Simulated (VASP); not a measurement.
# KCuI2 (alpha-NaFeO2 type (invented)) (C2/m) in VASP: single point with PBE

Aim: the single point of KCuI2 (alpha-NaFeO2 type (invented)) with PBE.

All numbers are computed with VASP 6.6.1; they aren't measurements. Logs are shortened: lines on timing, memory, paths and dates and some standing lists are left out, and cuts for length are marked.

### Step 1. The cell of the first run

The structure is monoclinic, space group C2/m (No. 12). The conventional cell has a = 7.653 Å, b = 4.397 Å, c = 8.182 Å, α = 90.00°, β = 108.17°, γ = 90.00°. K (site symmetry 2/m) has 6 I at 3.47 to 3.49 Å and 6 K at 4.40 to 4.41 Å within 4.6 Å. Within 3.9 Å of Cu (site symmetry 2/m) lie 6 I at 2.95 to 2.98 Å. I (site symmetry m) has 3 Cu at 2.95 to 2.98 Å and 3 K at 3.47 to 3.49 Å within 3.9 Å.

### Step 2. Single point, PBE (strain xx of -0.005, then relaxed in part)

INCAR

```
SYSTEM = KCuI2
PREC = Accurate
ENCUT = 520
EDIFF = 1E-6
ISMEAR = 0
SIGMA = 0.01
LREAL = .FALSE.
LASPH = .TRUE.
NELM = 80
ALGO = Normal
ISIF = 2
LWAVE = .FALSE.
LCHARG = .FALSE.
GGA = PE
NBANDS = 25
```

KPOINTS

```
regular mesh
0
G
  6 6 6
  0 0 0
```

POSCAR

```
KCuI2
1.0
    2.1983104196      1.2755729774      7.7742409555
   -2.1983104196      1.2755729774      7.7742409555
    0.0000000000     -2.5511459548      7.7742409555
K Cu I
1 1 2
Direct
    1.0000000000      0.0000000000      0.0000000000
    0.5000000000      0.5000000000      0.5000000000
    0.2288154858      0.2288154858      0.2363032157
    0.7711845142      0.7711845142      0.7636967843
```

Potentials or basis: VASP PAW PBE potentials, release 64 (K_sv, Cu, I).

On the command line:

```sh
> cat potpaw_PBE.64/K_sv/POTCAR potpaw_PBE.64/Cu/POTCAR potpaw_PBE.64/I/POTCAR > POTCAR
> mpirun -np 1 vasp_std > vasp.out
```

OUTCAR:

```text
SYSTEM = KCuI2
   PREC = Accurate
   ENCUT = 520
   EDIFF = 1E-6
   ISMEAR = 0
   LREAL = .FALSE.
   LASPH = .TRUE.
   NELM = 80
   ISIF = 2
   GGA = PE

 ion  position               nearest neighbor table
   1  0.000  0.000  0.000-   4 3.47   3 3.47   4 3.49   4 3.49   3 3.49   3 3.49
   2  0.500  0.500  0.500-   3 2.95   3 2.95   4 2.95   4 2.95   3 2.98   4 2.98
   3  0.229  0.229  0.236-   2 2.95   2 2.95   2 2.98   1 3.47   1 3.49   1 3.49
   4  0.771  0.771  0.764-   2 2.95   2 2.95   2 2.98   1 3.47   1 3.49   1 3.49

  LATTYP: Found a base centered monoclinic cell.
 ALAT       =     7.6534378644
 B/A-ratio  =     0.5744635178
 C/A-ratio  =     1.0690783749
 COS(beta)  =    -0.3117950388

  Lattice vectors:

 A1 = (   2.1983104196,   3.8267189322,   0.0000000000)
 A2 = (  -2.1983104196,   3.8267189322,   0.0000000000)
 A3 = (   0.0000000000,  -2.5511459548,   7.7742409555)

Analysis of symmetry for initial positions (statically):
=====================================================================
 Subroutine PRICEL returns:
 Original cell was already a primitive cell.

 Routine SETGRP: Setting up the symmetry group for a
 base centered monoclinic supercell.

 Subroutine GETGRP returns: Found  4 space group operations
 (whereof  4 operations were pure point group operations)
 out of a pool of  4 trial point group operations.

The static configuration has the point symmetry C_2h.

Analysis of symmetry for dynamics (positions and initial velocities):
=====================================================================
 Subroutine PRICEL returns:
 Original cell was already a primitive cell.

 Routine SETGRP: Setting up the symmetry group for a
 base centered monoclinic supercell.

 Subroutine GETGRP returns: Found  4 space group operations
 (whereof  4 operations were pure point group operations)
 out of a pool of  4 trial point group operations.

The dynamic configuration has the point symmetry C_2h.

 Subroutine INISYM returns: Found  4 space group operations
 (whereof  4 operations are pure point group operations),
 and found     1 'primitive' translations

----------------------------------------------------------------------------------------

                                     Primitive cell

  volume of cell :     130.7987

  direct lattice vectors                    reciprocal lattice vectors
     2.198310420  1.275572977  7.774240955     0.227447405  0.130660236  0.042876640
    -2.198310420  1.275572977  7.774240955    -0.227447405  0.130660236  0.042876640
     0.000000000 -2.551145955  7.774240955     0.000000000 -0.261320473  0.042876640

  length of vectors
     8.179148951  8.179148951  8.182124915     0.265787181  0.265787181  0.264814644

  position of ions in fractional coordinates (direct lattice)
     0.000000000  0.000000000  0.000000000
     0.500000000  0.500000000  0.500000000
     0.228815486  0.228815486  0.236303216
     0.771184514  0.771184514  0.763696784

  ion indices of the primitive-cell ions
   primitive index   ion index
                 1           1
                 2           2
                 3           3
                 4           4

----------------------------------------------------------------------------------------

 KPOINTS: regular mesh

Automatic generation of k-mesh.
 Grid dimensions read from file:
 generate k-points for:    6    6    6

 Generating k-lattice:

  Cartesian coordinates                     Fractional coordinates (reciprocal lattice)
     0.037907901  0.021776706  0.007146107     0.166666667  0.000000000  0.000000000
    -0.037907901  0.021776706  0.007146107     0.000000000  0.166666667  0.000000000
     0.000000000 -0.043553412  0.007146107     0.000000000  0.000000000  0.166666667

  Length of vectors
     0.044297864  0.044297864  0.044135774

  Shift w.r.t. Gamma in fractional coordinates (k-lattice)
     0.000000000  0.000000000  0.000000000

 Subroutine IBZKPT returns following result:
 ===========================================

 Found     68 irreducible k-points:

 Following reciprocal coordinates:
            Coordinates               Weight
  0.000000  0.000000  0.000000      1.000000
  0.166667 -0.000000  0.000000      4.000000
  0.333333 -0.000000  0.000000      4.000000
  0.500000 -0.000000  0.000000      2.000000
  0.166667  0.166667  0.000000      2.000000
  0.333333  0.166667  0.000000      4.000000
[... 16 lines left out ...]
 -0.333333  0.166667  0.166667      4.000000
 -0.166667  0.166667  0.166667      4.000000
 [... further k-points ...]
   k-points           NKPTS =     68   k-points in BZ     NKDIM =     68   number of bands    NBANDS=     25
   number of dos      NEDOS =    301   number of ions     NIONS =      4
   total plane-waves  NPLWV = 262144
   dimension x,y,z NGX =    64 NGY =   64 NGZ =   64
   dimension x,y,z NGXF=   128 NGYF=  128 NGZF=  128
   ions per type =               1   1   2
   NGX,Y,Z   is equivalent  to a cutoff of  13.01, 13.01, 13.00 a.u.
   NGXF,Y,Z  is equivalent  to a cutoff of  26.02, 26.02, 26.01 a.u.
 SYSTEM =  KCuI2
   PREC   = accura    normal or accurate (medium, high low for compatibility)
   ISTART =      0    job   : 0-new  1-cont  2-samecut
   ICHARG =      2    charge: 1-file 2-atom 10-const
   ISPIN  =      1    spin polarized calculation?
   LNONCOLLINEAR =      F non collinear calculations
   LSORBIT =      F    spin-orbit coupling
   LASPH  =      T    aspherical Exc in radial PAW
   ENCUT  =  520.0 eV  38.22 Ry    6.18 a.u.  15.21 15.21 15.21*2*pi/ulx,y,z
   NELM   =     80;   NELMIN=  2; NELMDL= -5     # of ELM steps
   EDIFF  = 0.1E-05   stopping-criterion for ELM
   LREAL  =      F    real-space projection
   EDIFFG = 0.1E-04   stopping-criterion for IOM
   NSW    =      0    number of steps for IOM
   IBRION =     -1    ionic relax: 0-MD 1-quasi-New 2-CG
   NFREE  =      0    steps in history (QN), initial steepest desc. (CG)
   ISIF   =      2    stress and relaxation
   ISYM   =      2    0-nonsym 1-usesym 2-fastsym
   POTIM  = 0.5000    time-step for ionic-motion
   TEBEG  =    0.0;   TEEND  =   0.0 temperature during run
   PSTRESS=    0.0 pullay stress
   NELECT =      34.0000    total number of electrons
   NUPDOWN=      -1.0000    fix difference up-down
   EMIN   =  10.00;   EMAX   =-10.00  energy-range for DOS
   EFERMI =   0.00;   METHOD = LEGACY
   ISMEAR =     0;   SIGMA  =   0.01  broadening in eV -4-tet -1-fermi 0-gaus
   EFERMI_NEDOS =   21; number of points for ismear=-14 and -15
   IALGO  =     38    algorithm
   IMIX   =      4    mixing-type and parameters
     AMIX     =   0.40;   BMIX     =  1.00
     AMIX_MAG =   1.60;   BMIX_MAG =  1.00
  volume/ion in A,a.u.               =      32.70       220.67
  Fermi-wavevector in a.u.,A,eV,Ry     =   1.044800  1.974386 14.852223  1.091608
  Thomas-Fermi vector in A             =   2.179569
   LORBIT       =      0    0 simple, 1 ext, 2 COOP (PROOUT), +10 PAW based schemes
   GGA     = PE    functional components
   LHFCALC =     F    Hartree Fock is set to
   AEXX    =    0.0000 exact exchange contribution
   IVDW    =     0    specifies the selected vdW correction
   LEPSILON=     F    determine dielectric tensor
   LRPA    =     F    only Hartree local field effects (RPA)
 non-spin polarized calculation
 Gauss-broadening in eV      SIGMA  =   0.01
  energy-cutoff  :      520.00
  volume of cell :      130.80
 maximum number of plane-waves:      3550
 NGX is ok and might be reduce to    64
   NGX = 31   NGY = 31   NGZ = 31

 number of electron      34.0000000 magnetization

 Free energy of the ion-electron system (eV)
  ---------------------------------------------------
  ext. energy  EPLUGINS =         0.00000000
  ---------------------------------------------------
  free energy    TOTEN  =       -10.30720991 eV

  energy without entropy =      -10.30720991  energy(sigma->0) =      -10.30720991

 E-fermi :   3.1182     XC(G=0):  -8.3949

 val. band max:        3.0773394414   @ k =   0.5000   0.5000   0.5000
 cond. band min:       4.5517194718   @ k =   0.0000   0.0000   0.0000
 fundamental gap:      1.4743800304
 Fermi energy:         3.1182275362

 k-point     1 :       0.0000    0.0000    0.0000
  band No.  band energies     occupation
      1     -27.3127      2.00000
      2     -10.9080      2.00000
      3     -10.7954      2.00000
      4     -10.7944      2.00000
      5      -9.8213      2.00000
      6      -9.0806      2.00000
[... 17 lines left out ...]
     24       8.7495      0.00000
     25       9.4963      0.00000

 k-point     2 :       0.1667   -0.0000    0.0000
  band No.  band energies     occupation
      1     -27.3110      2.00000
      2     -10.8821      2.00000
      3     -10.8414      2.00000
      4     -10.8013      2.00000
      5      -9.6957      2.00000
      6      -9.0826      2.00000
[... 17 lines left out ...]
     24       9.2364      0.00000
     25       9.5590      0.00000

 k-point     3 :       0.3333   -0.0000    0.0000
  band No.  band energies     occupation
      1     -27.3075      2.00000
      2     -10.9237      2.00000
      3     -10.8238      2.00000
      4     -10.8147      2.00000
      5      -9.4481      2.00000
      6      -9.0807      2.00000
[... 17 lines left out ...]
     24       9.7042      0.00000
     25      10.2690      0.00000

 k-point     4 :       0.5000   -0.0000    0.0000
  band No.  band energies     occupation
      1     -27.3057      2.00000
      2     -10.9594      2.00000
      3     -10.8213      2.00000
      4     -10.7945      2.00000
      5      -9.3210      2.00000
      6      -9.0780      2.00000
[... 17 lines left out ...]
     24       9.3531      0.00000
     25      11.1345      0.00000
[... 477 lines left out ...]
 k-point    22 :       0.5000    0.1667    0.1667
  band No.  band energies     occupation
      1     -27.3075      2.00000
      2     -10.9215      2.00000
      3     -10.8276      2.00000
      4     -10.8147      2.00000
      5      -9.4451      2.00000
      6      -9.0810      2.00000
[... 17 lines left out ...]
     24       9.5445      0.00000
     25      10.2117      0.00000

 k-point    23 :      -0.3333    0.1667    0.1667
  band No.  band energies     occupation
      1     -27.3057      2.00000
      2     -10.9602      2.00000
      3     -10.8213      2.00000
      4     -10.7950      2.00000
      5      -9.3055      2.00000
      6      -9.0925      2.00000
[... 17 lines left out ...]
     24       9.7387      0.00000
     25      11.0133      0.00000

 k-point    24 :      -0.1667    0.1667    0.1667
  band No.  band energies     occupation
      1     -27.3075      2.00000
      2     -10.9264      2.00000
      3     -10.8227      2.00000
      4     -10.8147      2.00000
      5      -9.4267      2.00000
      6      -9.1020      2.00000
[... 17 lines left out ...]
     24       9.9875      0.00000
     25      10.1223      0.00000

 [... further k-points ...]
[... 5 lines left out ...]
  --------------------------------------------------------------------------------------
  -------------------------------------------------------------------------------------
  Total        0.0005512      0.1417990      0.0414293      0.0000000     -0.0532624      0.0000000
  in kB        0.0067517      1.7369217      0.5074753      0.0000000     -0.6524209      0.0000000
  external PRESSURE =       0.7503829 kB  Pullay stress =       0.0000000 kB

 VOLUME and BASIS-vectors are now :
 -----------------------------------------------------------------------------
  energy-cutoff  :      520.00
  volume of cell :      130.80
      direct lattice vectors                 reciprocal lattice vectors
     2.198310420  1.275572977  7.774240955     0.227447405  0.130660236  0.042876640
    -2.198310420  1.275572977  7.774240955    -0.227447405  0.130660236  0.042876640
     0.000000000 -2.551145955  7.774240955     0.000000000 -0.261320473  0.042876640

 POSITION                                       TOTAL-FORCE (eV/Angst)
 -----------------------------------------------------------------------------------
      0.00000      0.00000      0.00000         0.000000      0.000000      0.000000
      0.00000      0.00000     11.66136         0.000000      0.000000      0.000000
      0.00000     -0.01910      5.39481         0.000000      0.000313     -0.005957
      0.00000      0.01910     17.92791         0.000000     -0.000313      0.005957
 -----------------------------------------------------------------------------------
    total drift:                               -0.000000     -0.000000     -0.000000

  FREE ENERGIE OF THE ION-ELECTRON SYSTEM (eV)
  ---------------------------------------------------
  free  energy   TOTEN  =       -10.3072099097 eV

  energy  without entropy=      -10.3072099097  energy(sigma->0) =      -10.30720991
```

It took 21 min on 1 thread of AMD EPYC 7R43 (Zen 3), shared host; peak memory 0.63 GiB.

Results:

| Property | Result |
| --- | --- |
| Free energy | -10.3072 eV |
| Pressure | 0.1 GPa |
| Largest force | 0.006 eV/Å |
| Band gap on the k mesh | 1.47 eV, indirect (least direct gap 1.54 eV) |

Forces in eV/Å, atoms in the order of the input:
```
K    0.000  0.000  0.000
Cu   0.000  0.000  0.000
I    0.000  0.000 -0.006
I    0.000  0.000  0.006
```

Caveat: the cell differs from its parent crystal (strain xx of -0.005, then relaxed in part); spin-orbit coupling is left out, which moves the levels of the heavy elements.
